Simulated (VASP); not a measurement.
# LuSi2 (P6/mmm) in VASP: a series of runs, part 2 of 2

VASP 6.6.1. Earlier steps stand in the parts before.

**4. Single point, PBEsol**

File INCAR:

```
ALGO = Normal
EDIFF = 1E-7
ENCUT = 520
GGA = PS
ISIF = 2
ISMEAR = -1
LASPH = True
LCHARG = False
LREAL = False
LWAVE = False
NBANDS = 24
NELM = 100
PREC = Accurate
SIGMA = 0.05
```

File KPOINTS:

```
k-points
0
Gamma
  6 6 6
```

File POSCAR:

```
LuSi2
1.0
    4.0420490089      0.0000000000      0.0000000000
   -2.0210245044      3.5005171250      0.0000000000
    0.0000000000      0.0000000000      3.7060256691
Lu Si
1 2
Direct
    0.0000000000      0.0000000000      0.0000000000
    0.3333333333      0.6666666667      0.5000000000
    0.6666666667      0.3333333333      0.5000000000
```

Potentials or basis: VASP PAW PBE potentials, release 64 (Lu, Si).

Launch:

```
> cat potpaw_PBE.64/Lu/POTCAR potpaw_PBE.64/Si/POTCAR > POTCAR
> mpirun -np 1 vasp_std > vasp.out
```

OUTCAR:

```text
EDIFF = 1E-7
   ENCUT = 520
   GGA = PS
   ISIF = 2
   ISMEAR = -1
   LASPH = True
   LREAL = False
   NELM = 100
   PREC = Accurate

 ion  position               nearest neighbor table
   1  0.000  0.000  0.000-   2 2.98   3 2.98   2 2.98   3 2.98   2 2.98   2 2.98   3 2.98   3 2.98
                             3 2.98   3 2.98   2 2.98   2 2.98
   2  0.333  0.667  0.500-   3 2.33   3 2.33   3 2.33   1 2.98   1 2.98   1 2.98   1 2.98   1 2.98
                             1 2.98
   3  0.667  0.333  0.500-   2 2.33   2 2.33   2 2.33   1 2.98   1 2.98   1 2.98   1 2.98   1 2.98
                             1 2.98

  LATTYP: Found a hexagonal cell.
 ALAT       =     4.0420490089
 C/A-ratio  =     0.9168680689

  Lattice vectors:

 A1 = (   4.0420490089,   0.0000000000,   0.0000000000)
 A2 = (  -2.0210245044,   3.5005171250,   0.0000000000)
 A3 = (   0.0000000000,   0.0000000000,   3.7060256691)

Analysis of symmetry for initial positions (statically):
=====================================================================
 Subroutine PRICEL returns:
 Original cell was already a primitive cell.

[... 164 lines left out ...]
  ext. energy  EPLUGINS =         0.00000000
  ---------------------------------------------------
  free energy    TOTEN  =       -17.91870514 eV

  energy without entropy =      -17.90229110  energy(sigma->0) =      -17.91049812

 E-fermi :   7.1928     XC(G=0): -11.4671

 val. band max:        7.1522920423   @ k =   0.3333   0.1667   0.1667
 cond. band min:       7.2051358559   @ k =   0.0000   0.0000   0.5000
 fundamental gap:      0.0528438136
 Fermi energy:         7.1927655673

 k-point     1 :       0.0000    0.0000    0.0000
  band No.  band energies     occupation
      1     -49.1937      2.00000
      2     -19.8855      2.00000
      3     -19.8855      2.00000
      4     -19.8241      2.00000
      5      -5.6480      2.00000
      6       1.8873      2.00000
[... 637 lines left out ...]
     23      12.9813      0.00000
     24      13.0207      0.00000

 [... further k-points ...]
[... 5 lines left out ...]
  --------------------------------------------------------------------------------------
  -------------------------------------------------------------------------------------
  Total        0.1547397      0.1547397      0.0937035      0.0000000     -0.0000000     -0.0000000
  in kB        4.7279216      4.7279216      2.8630184      0.0000000     -0.0000000     -0.0000000
  external PRESSURE =       4.1062872 kB  Pullay stress =       0.0000000 kB

 VOLUME and BASIS-vectors are now :
 -----------------------------------------------------------------------------
  energy-cutoff  :      520.00
  volume of cell :       52.44
      direct lattice vectors                 reciprocal lattice vectors
     4.042049009  0.000000000  0.000000000     0.247399276  0.142836039  0.000000000
    -2.021024504  3.500517125  0.000000000     0.000000000  0.285672078  0.000000000
     0.000000000  0.000000000  3.706025669     0.000000000  0.000000000  0.269830835

 POSITION                                       TOTAL-FORCE (eV/Angst)
 -----------------------------------------------------------------------------------
      0.00000      0.00000      0.00000        -0.000000      0.000000      0.000000
     -0.00000      2.33368      1.85301         0.000000      0.000000      0.000000
      2.02102      1.16684      1.85301        -0.000000     -0.000000     -0.000000
 -----------------------------------------------------------------------------------
    total drift:                                0.000000     -0.000000     -0.000000

  FREE ENERGIE OF THE ION-ELECTRON SYSTEM (eV)
  ---------------------------------------------------
  free  energy   TOTEN  =       -17.9187051448 eV

  energy  without entropy=      -17.9022910952  energy(sigma->0) =      -17.91049812
```

stdout:

```text
POSCAR found type information on POSCAR LuSi
 POSCAR found :  2 types and       3 ions
 scaLAPACK will be used
 -----------------------------------------------------------------------------
|                                                                             |
|                                                                             |
|     You enforced a specific xc type in the INCAR file but a different       |
|     I HOPE YOU KNOW WHAT YOU ARE DOING!                                     |
|                                                                             |
 -----------------------------------------------------------------------------

 LDA part: xc-table for (Slater+PW92), standard interpolation
 POSCAR, INCAR and KPOINTS ok, starting setup
 FFT: planning ... GRIDC
 FFT: planning ... GRID_SOFT
 FFT: planning ... GRID
 WAVECAR not read
 entering main loop
```

Run time: 20 s. Hardware: 1 thread of Intel Xeon 6975P-C (Granite Rapids), shared host; peak memory 0.19 GiB.

Results:

```yaml
Free_energy: -17.9187 eV
Pressure: 0.4 GPa
Band_gap_on_the_k_mesh: zero (an odd number of electrons rules out a gap without spin polarisation)
```

Levels at points of the mesh, in eV from the Fermi level:
| k point | band 15 | band 16 | band 17 | band 18 | band 19 | band 20 |
| --- | --- | --- | --- | --- | --- | --- |
| (0.00, 0.00, 0.00) | -1.83 | -1.61 | -1.39 | 0.74 | 0.74 | 2.91 |
| (0.50, 0.00, 0.00) | -3.26 | -2.15 | 1.38 | 1.84 | 2.59 | 2.74 |
| (0.00, 0.00, 0.50) | -2.56 | -1.61 | -1.61 | 0.01 | 0.34 | 0.34 |
| (0.50, 0.00, 0.50) | -4.07 | -3.90 | -0.45 | 2.61 | 3.60 | 3.78 |

Caveat: the PAW data sets were made with another functional, which shifts forces and pressure a little; spin-orbit coupling is left out, which moves the levels of the heavy elements.

**5. Single point, PBEsol**

This run uses another cell than the first one, of 17.65 Å³/atom.

File INCAR:

```
PREC = Accurate
ENCUT = 520
EDIFF = 1E-7
ISMEAR = -1
SIGMA = 0.05
LREAL = F
LASPH = T
NELM = 80
ALGO = Normal
ISIF = 2
LWAVE = F
LCHARG = F
GGA = PS
NBANDS = 24
```

File KPOINTS:

```
Automatic mesh
0
Gamma
  6 6 6
```

File POSCAR:

```
LuSi2
1.0
    4.0554778418      0.0000000000      0.0000000000
   -2.0277389209      3.5121468355      0.0000000000
    0.0000000000      0.0000000000      3.7183381372
Lu Si
1 2
Direct
    0.0000000000      0.0000000000      0.0000000000
    0.3333333333      0.6666666667      0.5000000000
    0.6666666667      0.3333333333      0.5000000000
```

Launch:

```
> cat potpaw_PBE.64/Lu/POTCAR potpaw_PBE.64/Si/POTCAR > POTCAR
> mpirun -np 1 vasp_std > vasp.out
```

Wall time 18 s (1 thread of Intel Xeon 6975P-C (Granite Rapids), shared host); peak memory 0.19 GiB.

The run converged. Its results:

```
Free energy            : -17.9186 eV
Pressure               : -0.5 GPa
Band gap on the k mesh : zero (an odd number of electrons rules out a gap without spin polarisation)
```

Levels at points of the mesh, in eV from the Fermi level:
```
           k point  band 15  band 16  band 17  band 18  band 19  band 20
(0.00, 0.00, 0.00)    -1.82    -1.57    -1.43     0.74     0.74     2.89
(0.50, 0.00, 0.00)    -3.23    -2.13     1.37     1.84     2.56     2.72
(0.00, 0.00, 0.50)    -2.55    -1.58    -1.58    -0.06     0.37     0.37
(0.50, 0.00, 0.50)    -4.03    -3.88    -0.46     2.58     3.58     3.76
```

Caveat: the PAW data sets were made with another functional, which shifts forces and pressure a little; spin-orbit coupling is left out, which moves the levels of the heavy elements.

**6. Summary**

```tsv
cell	k mesh	gap on the mesh (eV)	pressure (GPa)
a = 4.042, b = 4.042, c = 3.706 Å, angles 90.0, 90.0, 120.0°, 3 atoms	6 × 6 × 5	none	0.4
a = 4.029, b = 4.029, c = 3.694 Å, angles 90.0, 90.0, 120.0°, 3 atoms	6 × 6 × 6	none	1.4
a = 4.042, b = 4.042, c = 3.706 Å, angles 90.0, 90.0, 120.0°, 3 atoms	6 × 6 × 6	none	0.4
a = 4.055, b = 4.055, c = 3.718 Å, angles 90.0, 90.0, 120.0°, 3 atoms	6 × 6 × 6	none	-0.5
```

Alike in all rows: task single point; level PBEsol; potentials or basis VASP PAW PBE potentials, release 64 (Lu, Si); no spin polarisation; cutoff (eV) 520; smearing fermi-dirac 0.05 eV.

Caveats: the PAW data sets were made with another functional, which shifts forces and pressure a little; spin-orbit coupling is left out, which moves the levels of the heavy elements.

Total energies depend on the potentials used, so only differences within one code and one set of settings carry meaning.
